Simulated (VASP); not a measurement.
TiSe: single point with PBEsol

The system is TiSe.

```xyz
4
Lattice="3.5590 0.0000 0.0000 -1.7795 3.0822 0.0000 0.0000 0.0000 6.2200" Properties=species:S:1:pos:R:3 pbc="T T T"
Se    1.7339    1.0438    4.6463
Se    0.0132    2.0339    1.5431
Ti    0.0049   -0.0145    3.1325
Ti   -0.0560    0.0188   -0.0079
```

The cell isn't the ideal one: atoms moved at random, drawn with an rms of 0.05 Å.

```yaml
Program: VASP 6.6.1
Task: single point
Functional: PBEsol
Potentials_or_basis: VASP PAW PBE potentials, release 64 (Se, Ti_sv)
Cutoff: 520 eV
k_mesh: 9 × 9 × 5
Occupations: fermi-dirac, width 0.05 eV
Spin: no spin polarisation
```

The pressure is -0.2 GPa. The largest force is 0.465 eV/Å. The band gap on the k mesh is none (metal or under the smearing width).

Forces on the atoms (eV/Å):
```
Se   0.222 -0.151  0.212
Se  -0.308  0.185  0.115
Ti  -0.252  0.145 -0.363
Ti   0.337 -0.180  0.036
```

Stress tensor (GPa, compression positive):
```
-4.08  0.94  0.10
 0.94 -2.90 -0.06
 0.10 -0.06  6.48
```

Levels at points of the mesh, in eV from the Fermi level:
| k point | band 15 | band 16 | band 17 | band 18 | band 19 | band 20 | band 21 | band 22 |
| --- | --- | --- | --- | --- | --- | --- | --- | --- |
| (0.00, 0.00, 0.00) | -1.87 | -1.71 | -1.62 | -0.46 | -0.45 | -0.43 | -0.42 | 1.17 |

It took 4.3 min on 1 thread of Intel(R) Xeon(R) Platinum 8559C (Emerald Rapids), on a shared host, peak memory 0.42 GiB.

Caveat: the PAW data sets were made with another functional, which shifts forces and pressure a little.
